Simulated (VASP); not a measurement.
# Which magnetic order does V3Pt take?

Is V3Pt a ferromagnet or an antiferromagnet at this level? The start is a cell from a database of measured crystal structures.

Program: VASP 6.6.1. Level of theory: PBEsol, DFT+U (V d 2 eV), spin-polarised, from parallel moments; plane waves and PAW (Pt, V), in the first sound run; inputs show where later runs differ. Results are calculated unless marked as measured.

**1. Set-up**

Symmetry: Pm-3m, No. 221, cubic system. Conventional cell: a = 3.918 Å, b = 3.918 Å, c = 3.918 Å, α = 90.00°, β = 90.00°, γ = 90.00°. Nearest to Pt lie 12 V at 2.77 Å. Nearest to V lie 8 V at 2.77 Å and 4 Pt at 2.77 Å. Nearest to V lie 8 V at 2.77 Å and 4 Pt at 2.77 Å. Farther neighbours are not listed.

Structure file:

```
Pt V
1.0
     3.91800    0.00000    0.00000
     0.00000    3.91800    0.00000
     0.00000    0.00000    7.83600
Pt V
2 6
Direct
  0.00000 0.00000 0.00000
  0.00000 0.00000 0.50000
  0.50000 0.50000 0.00000
  0.50000 0.50000 0.50000
  0.50000 0.00000 0.25000
  0.50000 0.00000 0.75000
  0.00000 0.50000 0.25000
  0.00000 0.50000 0.75000
```

**2. Magnetic order, start order fm, signs ++++++**

Each run starts from other signs of the moments at the same geometry and cutoff; gentle mixing helps it keep them. Any wave vector in a name is a fraction of the reciprocal vectors of the first cell as typed.

File INCAR:

```
SYSTEM = V3Pt
PREC = Accurate
ENCUT = 350
EDIFF = 1E-06
NELM = 150
ISMEAR = 0
SIGMA = 0.1
LREAL = .FALSE.
ALGO = Normal
GGA = PS
NBANDS = 37
ISPIN = 2
MAGMOM = 0 0 2 2 2 2 2 2
LDAU = .TRUE.
LDAUTYPE = 2
LDAUL = -1 2
LDAUU = 0 2
LDAUJ = 0 0
LDAUPRINT = 1
LASPH = .TRUE.
LMAXMIX = 4
LORBIT = 11
LWAVE = .FALSE.
LCHARG = .TRUE.
KPAR = 2
AMIX = 0.2
BMIX = 1E-04
AMIX_MAG = 0.8
BMIX_MAG = 1E-04
```

File POSCAR:

```
V3Pt
1.0
    3.9180000000      0.0000000000      0.0000000000
    0.0000000000      3.9180000000      0.0000000000
    0.0000000000      0.0000000000      7.8360000000
Pt V
2 6
Direct
    0.0000000000      0.0000000000      0.0000000000
    0.0000000000      0.0000000000      0.5000000000
    0.5000000000      0.5000000000      0.0000000000
    0.5000000000      0.5000000000      0.5000000000
    0.5000000000      0.0000000000      0.2500000000
    0.5000000000      0.0000000000      0.7500000000
    0.0000000000      0.5000000000      0.2500000000
    0.0000000000      0.5000000000      0.7500000000
```

File KPOINTS:

```
Automatic mesh
0
Gamma
5 5 3
0 0 0
```

The projector-augmented-wave data sets are Pt and V (PBE family, release 64).

The run is started by

```sh
$ mpirun -np 2 vasp_std
```

The program printed:

```text
[banner, memory and clock lines left out]
running    2 mpi-ranks, on    1 nodes
 distrk:  each k-point on    1 cores,    2 groups
 distr:  one band on    1 cores,    1 groups

 POSCAR found type information on POSCAR PtV
 POSCAR found :  2 types and       8 ions
|                                                                             |
|               ----> ADVICE to this user running VASP <----                  |
|                                                                             |
|     You enforced a specific xc type in the INCAR file but a different       |
|     [... a line on the potential file left out ...]
|     I HOPE YOU KNOW WHAT YOU ARE DOING!                                     |
|                                                                             |

 LDA part: xc-table for (Slater+PW92), standard interpolation
 POSCAR, INCAR and KPOINTS ok, starting setup
 FFT: planning ... GRIDC
 FFT: planning ... GRID_SOFT
 FFT: planning ... GRID
 WAVECAR not read
 entering main loop
       N       E                     dE             d eps       ncg     rms          rms(c)
DAV:   1     0.361939790348E+03    0.36194E+03   -0.13468E+04  1776   0.110E+03
DAV:   2     0.115878962440E+02   -0.35035E+03   -0.33570E+03  1776   0.295E+02
DAV:   3    -0.626365097390E+02   -0.74224E+02   -0.68530E+02  3276   0.127E+02
DAV:   4    -0.700893626185E+02   -0.74529E+01   -0.72020E+01  2976   0.532E+01
DAV:   5    -0.702684318335E+02   -0.17907E+00   -0.17672E+00  2872   0.888E+00    0.296E+01
DAV:   6    -0.631203113157E+02    0.71481E+01   -0.15819E+01  2625   0.366E+01    0.145E+01
DAV:   7    -0.601023084025E+02    0.30180E+01   -0.99205E+00  2470   0.229E+01    0.455E+00
DAV:   8    -0.600498899377E+02    0.52418E-01   -0.26556E+00  2851   0.130E+01    0.402E+00
DAV:   9    -0.599708122308E+02    0.79078E-01   -0.72232E-01  2927   0.698E+00    0.226E+00
DAV:  10    -0.599960157853E+02   -0.25204E-01   -0.13107E-01  2864   0.294E+00    0.105E+00
DAV:  11    -0.599915250599E+02    0.44907E-02   -0.29619E-02  2870   0.104E+00    0.616E-01
DAV:  12    -0.599867098503E+02    0.48152E-02   -0.91570E-03  2582   0.633E-01    0.369E-01
DAV:  13    -0.599840437647E+02    0.26661E-02   -0.66942E-03  2550   0.617E-01    0.176E-01
DAV:  14    -0.599850820139E+02   -0.10382E-02   -0.12526E-03  2910   0.300E-01    0.988E-02
DAV:  15    -0.599853096006E+02   -0.22759E-03   -0.38550E-04  2992   0.131E-01    0.695E-02
DAV:  16    -0.599854831189E+02   -0.17352E-03   -0.33631E-04  2907   0.106E-01    0.337E-02
DAV:  17    -0.599855054819E+02   -0.22363E-04   -0.50612E-05  2678   0.580E-02    0.205E-02
DAV:  18    -0.599855193230E+02   -0.13841E-04   -0.24748E-05  3035   0.310E-02    0.115E-02
DAV:  19    -0.599855214166E+02   -0.20936E-05   -0.83606E-06  2624   0.150E-02    0.716E-03
DAV:  20    -0.599855211720E+02    0.24457E-06   -0.39603E-06  2272   0.122E-02
   1 F= -.59985521E+02 E0= -.59969137E+02  d E =-.327683E-01  mag=     8.9343
```

The job ended after 62 s (2 MPI ranks of AMD EPYC 7R43, shared host; peak memory 0.33 GiB).

The logs omit lines about the potential files and the build; timing stands in the text.

Parts of OUTCAR (step 2):

```text
ion  position               nearest neighbor table
   1  0.000  0.000  0.000-   3 2.77   5 2.77   6 2.77   7 2.77   8 2.77   3 2.77   7 2.77   8 2.77
                             3 2.77   5 2.77   6 2.77   3 2.77
   2  0.000  0.000  0.500-   4 2.77   5 2.77   6 2.77   7 2.77   8 2.77   4 2.77   7 2.77   8 2.77
                             4 2.77   5 2.77   6 2.77   4 2.77
   3  0.500  0.500  0.000-   1 2.77   5 2.77   6 2.77   7 2.77   8 2.77   1 2.77   5 2.77   6 2.77
                             1 2.77   7 2.77   8 2.77   1 2.77
   4  0.500  0.500  0.500-   2 2.77   5 2.77   6 2.77   7 2.77   8 2.77   2 2.77   5 2.77   6 2.77
                             2 2.77   7 2.77   8 2.77   2 2.77
   5  0.500  0.000  0.250-   1 2.77   2 2.77   3 2.77   4 2.77   7 2.77   3 2.77   4 2.77   7 2.77
                             1 2.77   2 2.77   7 2.77   7 2.77
   6  0.500  0.000  0.750-   1 2.77   2 2.77   3 2.77   4 2.77   8 2.77   3 2.77   4 2.77   8 2.77
                             1 2.77   2 2.77   8 2.77   8 2.77
   7  0.000  0.500  0.250-   1 2.77   2 2.77   3 2.77   4 2.77   5 2.77   1 2.77   2 2.77   5 2.77
                             3 2.77   4 2.77   5 2.77   5 2.77
   8  0.000  0.500  0.750-   1 2.77   2 2.77   3 2.77   4 2.77   6 2.77   1 2.77   2 2.77   6 2.77
                             3 2.77   4 2.77   6 2.77   6 2.77

  LATTYP: Found a simple tetragonal cell.
 ALAT       =     3.9180000000
 C/A-ratio  =     2.0000000000

 Subroutine GETGRP returns: Found 16 space group operations
 (whereof 16 operations were pure point group operations)

The static configuration has the point symmetry D_4h.

 Found     12 irreducible k-points:

   k-points           NKPTS =     12   k-points in BZ     NKDIM =     12   number of bands    NBANDS=     37

   dimension x,y,z NGX =    24 NGY =   24 NGZ =   48
   dimension x,y,z NGXF=    48 NGYF=   48 NGZF=   96

   ENCUT  =  350.0 eV  25.72 Ry    5.07 a.u.   5.98  5.98 11.95*2*pi/ulx,y,z

   NELECT =      50.0000    total number of electrons

 k-points in reciprocal lattice and weights: Automatic mesh
   0.00000000  0.00000000  0.00000000       0.013
   0.20000000  0.00000000  0.00000000       0.053
   0.40000000  0.00000000  0.00000000       0.053
   0.20000000  0.20000000  0.00000000       0.053
   0.40000000  0.20000000  0.00000000       0.107
   0.40000000  0.40000000  0.00000000       0.053
   0.00000000  0.00000000  0.33333333       0.027
   0.20000000  0.00000000  0.33333333       0.107
   0.40000000  0.00000000  0.33333333       0.107
   0.20000000  0.20000000  0.33333333       0.107
   0.40000000  0.20000000  0.33333333       0.213
   0.40000000  0.40000000  0.33333333       0.107

atom =   3  type =  2  l = 2

 onsite density matrix

spin component  1

  0.3648  0.0000 -0.0000 -0.0000 -0.0000
  0.0000  0.5963 -0.0000 -0.0000 -0.0000
 -0.0000 -0.0000  0.2973 -0.0000  0.0000
 -0.0000 -0.0000 -0.0000  0.5963 -0.0000
 -0.0000 -0.0000  0.0000 -0.0000  0.4734

spin component  2

  0.3294  0.0000 -0.0000  0.0000  0.0000
  0.0000  0.1911  0.0000 -0.0000  0.0000
 -0.0000  0.0000  0.2152  0.0000  0.0000
  0.0000 -0.0000  0.0000  0.1911 -0.0000
  0.0000  0.0000  0.0000 -0.0000  0.0694

 occupancies and eigenvectors

  o =  0.0694  v =  0.0000  0.0000  0.0000  0.0000  0.0000  0.0000  0.0000  0.0000  0.0000 -1.0000      0.0000  0.0000  0.0000  0.0000  0.0000  0.0000  0.0000  0.0000  0.0000  0.0000
  o =  0.1911  v =  0.0000  0.0000  0.0000  0.0000  0.0000  0.0000 -0.0641 -0.0000 -0.9979  0.0000      0.0000  0.0000  0.0000  0.0000  0.0000  0.0000  0.0000  0.0000  0.0000  0.0000
  o =  0.1911  v =  0.0000  0.0000  0.0000  0.0000  0.0000  0.0000 -0.9979  0.0000  0.0641 -0.0000      0.0000  0.0000  0.0000  0.0000  0.0000  0.0000  0.0000  0.0000  0.0000  0.0000
  o =  0.2152  v =  0.0000  0.0000  0.0000  0.0000  0.0000  0.0000  0.0000  1.0000 -0.0000  0.0000      0.0000  0.0000  0.0000  0.0000  0.0000  0.0000  0.0000  0.0000  0.0000  0.0000
  o =  0.2973  v =  0.0000  0.0000  1.0000 -0.0000 -0.0000  0.0000  0.0000  0.0000  0.0000  0.0000      0.0000  0.0000  0.0000  0.0000  0.0000  0.0000  0.0000  0.0000  0.0000  0.0000
  o =  0.3294  v =  0.0000  0.0000  0.0000  0.0000  0.0000  1.0000  0.0000  0.0000  0.0000  0.0000      0.0000  0.0000  0.0000  0.0000  0.0000  0.0000  0.0000  0.0000  0.0000  0.0000
  o =  0.3648  v =  1.0000  0.0000  0.0000  0.0000  0.0000  0.0000  0.0000  0.0000  0.0000  0.0000      0.0000  0.0000  0.0000  0.0000  0.0000  0.0000  0.0000  0.0000  0.0000  0.0000
  o =  0.4734  v =  0.0000  0.0000  0.0000  0.0000  1.0000  0.0000  0.0000  0.0000  0.0000  0.0000      0.0000  0.0000  0.0000  0.0000  0.0000  0.0000  0.0000  0.0000  0.0000  0.0000
  o =  0.5963  v =  0.0000  0.0692 -0.0000 -0.9976 -0.0000  0.0000  0.0000  0.0000  0.0000  0.0000      0.0000  0.0000  0.0000  0.0000  0.0000  0.0000  0.0000  0.0000  0.0000  0.0000
  o =  0.5963  v =  0.0000  0.9976 -0.0000  0.0692 -0.0000  0.0000  0.0000  0.0000  0.0000  0.0000      0.0000  0.0000  0.0000  0.0000  0.0000  0.0000  0.0000  0.0000  0.0000  0.0000

atom =   4  type =  2  l = 2

 onsite density matrix

spin component  1

  0.3648 -0.0000  0.0000  0.0000  0.0000
 -0.0000  0.5963 -0.0000  0.0000  0.0000
  0.0000 -0.0000  0.2973 -0.0000  0.0000
  0.0000  0.0000 -0.0000  0.5963 -0.0000
  0.0000  0.0000  0.0000 -0.0000  0.4734

spin component  2

  0.3294  0.0000 -0.0000  0.0000 -0.0000
  0.0000  0.1911 -0.0000  0.0000 -0.0000
 -0.0000 -0.0000  0.2152  0.0000  0.0000
  0.0000  0.0000  0.0000  0.1911 -0.0000
 -0.0000 -0.0000  0.0000 -0.0000  0.0694

 occupancies and eigenvectors

  o =  0.0694  v =  0.0000  0.0000  0.0000  0.0000  0.0000  0.0000 -0.0000 -0.0000  0.0000  1.0000      0.0000  0.0000  0.0000  0.0000  0.0000  0.0000  0.0000  0.0000  0.0000  0.0000
  o =  0.1911  v =  0.0000  0.0000  0.0000  0.0000  0.0000  0.0000  0.9781 -0.0000 -0.2083  0.0000      0.0000  0.0000  0.0000  0.0000  0.0000  0.0000  0.0000  0.0000  0.0000  0.0000
  o =  0.1911  v =  0.0000  0.0000  0.0000  0.0000  0.0000  0.0000 -0.2083  0.0000 -0.9781 -0.0000      0.0000  0.0000  0.0000  0.0000  0.0000  0.0000  0.0000  0.0000  0.0000  0.0000
  o =  0.2152  v =  0.0000  0.0000  0.0000  0.0000  0.0000  0.0000  0.0000  1.0000  0.0000  0.0000      0.0000  0.0000  0.0000  0.0000  0.0000  0.0000  0.0000  0.0000  0.0000  0.0000
  o =  0.2973  v =  0.0000 -0.0000  1.0000 -0.0000  0.0000  0.0000  0.0000  0.0000  0.0000  0.0000      0.0000  0.0000  0.0000  0.0000  0.0000  0.0000  0.0000  0.0000  0.0000  0.0000
  o =  0.3294  v =  0.0000  0.0000  0.0000  0.0000  0.0000  1.0000  0.0000  0.0000  0.0000  0.0000      0.0000  0.0000  0.0000  0.0000  0.0000  0.0000  0.0000  0.0000  0.0000  0.0000
[...]
-0.0000  0.3670  0.0000  0.0000 -0.0000
 -0.0000  0.0000  0.4253  0.0000  0.0793
 -0.0000  0.0000  0.0000  0.5974 -0.0000
 -0.0000 -0.0000  0.0793 -0.0000  0.3463

spin component  2

  0.1718  0.0000 -0.0000  0.0000  0.0000
  0.0000  0.3266  0.0000 -0.0000  0.0000
 -0.0000  0.0000  0.1085  0.0000 -0.0641
  0.0000 -0.0000  0.0000  0.2021  0.0000
  0.0000  0.0000 -0.0641  0.0000  0.1829

 occupancies and eigenvectors

  o =  0.0716  v =  0.0000  0.0000  0.0000  0.0000  0.0000  0.0000 -0.0000  0.8667  0.0000  0.4988      0.0000  0.0000  0.0000  0.0000  0.0000  0.0000  0.0000  0.0000  0.0000  0.0000
  o =  0.1718  v =  0.0000  0.0000  0.0000  0.0000  0.0000  1.0000  0.0000  0.0000  0.0000  0.0000      0.0000  0.0000  0.0000  0.0000  0.0000  0.0000  0.0000  0.0000  0.0000  0.0000
  o =  0.2021  v =  0.0000  0.0000  0.0000  0.0000  0.0000  0.0000  0.0000  0.0000 -1.0000 -0.0000      0.0000  0.0000  0.0000  0.0000  0.0000  0.0000  0.0000  0.0000  0.0000  0.0000
  o =  0.2198  v =  0.0000  0.0000  0.0000  0.0000  0.0000  0.0000 -0.0000  0.4988  0.0000 -0.8667      0.0000  0.0000  0.0000  0.0000  0.0000  0.0000  0.0000  0.0000  0.0000  0.0000
  o =  0.2972  v =  0.0000 -0.0000 -0.5263 -0.0000  0.8503  0.0000  0.0000  0.0000  0.0000  0.0000      0.0000  0.0000  0.0000  0.0000  0.0000  0.0000  0.0000  0.0000  0.0000  0.0000
  o =  0.3266  v =  0.0000  0.0000  0.0000  0.0000  0.0000  0.0000  1.0000 -0.0000  0.0000 -0.0000      0.0000  0.0000  0.0000  0.0000  0.0000  0.0000  0.0000  0.0000  0.0000  0.0000
  o =  0.3670  v =  0.0000 -1.0000 -0.0000 -0.0000 -0.0000  0.0000  0.0000  0.0000  0.0000  0.0000      0.0000  0.0000  0.0000  0.0000  0.0000  0.0000  0.0000  0.0000  0.0000  0.0000
  o =  0.4744  v =  0.0000  0.0000 -0.8503 -0.0000 -0.5263  0.0000  0.0000  0.0000  0.0000  0.0000      0.0000  0.0000  0.0000  0.0000  0.0000  0.0000  0.0000  0.0000  0.0000  0.0000
  o =  0.5964  v =  1.0000  0.0000  0.0000  0.0000  0.0000  0.0000  0.0000  0.0000  0.0000  0.0000      0.0000  0.0000  0.0000  0.0000  0.0000  0.0000  0.0000  0.0000  0.0000  0.0000
  o =  0.5974  v =  0.0000 -0.0000 -0.0000  1.0000 -0.0000  0.0000  0.0000  0.0000  0.0000  0.0000      0.0000  0.0000  0.0000  0.0000  0.0000  0.0000  0.0000  0.0000  0.0000  0.0000

 average (electrostatic) potential at core
       1 -67.0323       2 -67.0323       3 -38.8553       4 -38.8553       5 -38.8602
       6 -38.8602       7 -38.8602       8 -38.8602

 E-fermi :   7.1038

 spin component 1
 k-point     1 :       0.0000    0.0000    0.0000
  band No.  band energies     occupation
    ...
     20       5.4693      1.00000
     21       5.4693      1.00000
     22       6.5580      1.00000
     23       6.5580      1.00000
     24       6.7935      0.99999
     25       7.1100      0.46463
     26       7.1163      0.42937
     27       7.5118      0.00000
     28       7.5118      0.00000
     29       7.5199      0.00000
    ...

 k-point     2 :       0.2000    0.0000    0.0000
  band No.  band energies     occupation
    ...
     21       5.5821      1.00000
     22       5.9246      1.00000
     23       6.5917      1.00000
     24       6.6528      1.00000
     25       6.7441      1.00000
     26       7.1859      0.12263
     27       7.2180      0.05310
     28       7.2284      0.03898
     29       7.3281      0.00076
     30       7.3641      0.00012
    ...

 k-point     3 :       0.4000    0.0000    0.0000
  band No.  band energies     occupation
    ...
     25       6.4829      1.00000
     26       6.5055      1.00000
     27       6.7597      1.00000
     28       6.8651      0.99963
     29       6.9612      0.97811
     30       7.1076      0.47816
     31       7.3766      0.00006
     32       7.5136      0.00000
     33       7.5556      0.00000
     34       7.6145      0.00000
    ...

 k-point     4 :       0.2000    0.2000    0.0000
  band No.  band energies     occupation
    ...
     25       6.4554      1.00000
     26       6.4975      1.00000
     27       6.6939      1.00000
     28       6.7562      1.00000
     29       6.8616      0.99969
     30       7.2017      0.08297
     31       7.4072      0.00001
     32       7.9492      0.00000
     33       8.2049      0.00000
     34       8.2955      0.00000
    ...

 k-point     5 :       0.4000    0.2000    0.0000
  band No.  band energies     occupation
    ...
     26       6.3243      1.00000
     27       6.4481      1.00000
     28       6.4740      1.00000
     29       6.6187      1.00000
     30       6.6441      1.00000
     31       7.4896      0.00000
     32       7.5829      0.00000
     33       7.6333      0.00000
     34       7.7776      0.00000
     35       8.0113      0.00000
    ...

 k-point     6 :       0.4000    0.4000    0.0000
  band No.  band energies     occupation
    ...
     26       6.4218      1.00000
     27       6.4734      1.00000
     28       6.5247      1.00000
     29       6.5718      1.00000
     30       6.6185      1.00000
     31       7.2031      0.08007
     32       7.2259      0.04201
     33       7.5688      0.00000
     34       7.5749      0.00000
     35       7.7341      0.00000
    ...

  Total       -8.3312653     -8.3312653     -8.2186940      0.0000000      0.0000000      0.0000000
  in kB     -110.9681266   -110.9681266   -109.4687354      0.0000000      0.0000000      0.0000000
  external PRESSURE =    -110.4683295 kB  Pullay stress =       0.0000000 kB

  energy-cutoff  :      350.00
  volume of cell :      120.29
      direct lattice vectors                 reciprocal lattice vectors
     3.918000000  0.000000000  0.000000000     0.255232261  0.000000000  0.000000000
     0.000000000  3.918000000  0.000000000     0.000000000  0.255232261  0.000000000
     0.000000000  0.000000000  7.836000000     0.000000000  0.000000000  0.127616131

 POSITION                                       TOTAL-FORCE (eV/Angst)
 -----------------------------------------------------------------------------------
      0.00000      0.00000      0.00000        -0.000000     -0.000000     -0.000000
      0.00000      0.00000      3.91800        -0.000000     -0.000000      0.000000
      1.95900      1.95900      0.00000        -0.000000     -0.000000     -0.000000
      1.95900      1.95900      3.91800         0.000000      0.000000     -0.000000
      1.95900      0.00000      1.95900        -0.000000      0.000000     -0.000000
      1.95900      0.00000      5.87700        -0.000000      0.000000      0.000000
      0.00000      1.95900      1.95900        -0.000000     -0.000000     -0.000000
      0.00000      1.95900      5.87700        -0.000000     -0.000000     -0.000000
 -----------------------------------------------------------------------------------
    total drift:                                0.000000      0.000000     -0.000000

  FREE ENERGIE OF THE ION-ELECTRON SYSTEM (eV)
  ---------------------------------------------------
  free  energy   TOTEN  =       -59.9855211720 eV

  energy  without entropy=      -59.9527528781  energy(sigma->0) =      -59.96913703

 total charge
# of ion       s       p       d       tot
------------------------------------------
    1        0.780   0.724   7.938   9.442
    2        0.780   0.724   7.938   9.442
    3        0.506   0.615   3.295   4.416
    4        0.506   0.615   3.295   4.416
    5        0.506   0.613   3.295   4.414
    6        0.506   0.613   3.295   4.414
    7        0.506   0.613   3.295   4.414
    8        0.506   0.613   3.295   4.414
--------------------------------------------------
tot          4.596   5.131  35.645  45.372

 magnetization (x)
# of ion       s       p       d       tot
------------------------------------------
    1       -0.022  -0.018   0.134   0.095
    2       -0.022  -0.018   0.134   0.095
    3        0.008   0.055   1.326   1.389
    4        0.008   0.055   1.326   1.389
    5        0.009   0.057   1.335   1.401
    6        0.009   0.057   1.335   1.401
    7        0.009   0.057   1.335   1.401
    8        0.009   0.057   1.335   1.401
--------------------------------------------------
tot          0.007   0.303   8.261   8.570

[... 6 further parts left out ...]
```

The magnetic state follows from one typed start and may not be the lowest. The k-mesh is coarse for a metal. A U on the itinerant d states of such a compound is hard to justify; it moves the bands at the Fermi level and favours large moments. The PAW data sets were made with PBE, which is usual practice but a small mismatch for other functionals. The data set V keeps the semicore shell frozen, which is cheaper and a little less accurate.

Numbers from this step:

```yaml
electronic_cycles: 20
electrons: 50
free_energy_toten: -59.9855 eV
energy_at_zero_smearing: -59.9691 eV
fermi_energy: 7.104 eV
moment_of_the_cell_from_the_last_line_of_the_log: 8.934 μB
labelled_metallic_from_the_levels_on_this_mesh: yes
```

Spin moment in the PAW sphere by atom:

| atom | spin moment in the PAW sphere (μB) |
| --- | --- |
| Pt1 | 0.10 |
| Pt2 | 0.10 |
| V3 | 1.39 |
| V4 | 1.39 |
| V5 | 1.40 |
| V6 | 1.40 |
| V7 | 1.40 |
| V8 | 1.40 |

Spin density in the ac plane at fractional y = 0.000, with atoms of Pt and V within 0.2 Å of it.

Ten even steps from '0' (-0.02 × 1e-1 e/Å³) to '9' (9.60 × 1e-1 e/Å³), each cell a mean:
```
00000000000000
00000000000000
00000000000000
00000012100000
00000256410000
00002589731000
00001368520000
00000024200000
00000001000000
00000000000000
00000000000000
00000000000000
00000000000000
00000000000000
00000000000000
00000012100000
00000256410000
00002589731000
00001368520000
00000024200000
00000001000000
00000000000000
00000000000000
00000000000000
```
Columns run along a (3.9 Å), rows up along c (7.8 Å). Atoms in or near the plane, at fractional coordinates: Pt at (0.00, 0.00), Pt at (0.00, 0.50), V at (0.50, 0.25), V at (0.50, 0.75).

[end of part 1 of 4]

[Lines on the potential files, build, host, timing and source positions are cut from VASP's logs without a mark.]

[Logs are printed without paths, hosts, clocks, repeated set-up lines and the standing remarks that a program may print on its own settings, such as how far it seeks lower states.]

[Hosts, paths, dates, database ids (printed as entryN), source tags and the programs' standing remarks are cut or masked in the printed files.]

[In band tables of VASP the shares of atoms and orbitals are scaled to a sum of 1 inside the atoms' spheres.]

[Runs that stopped without an error message from VASP are left out.]
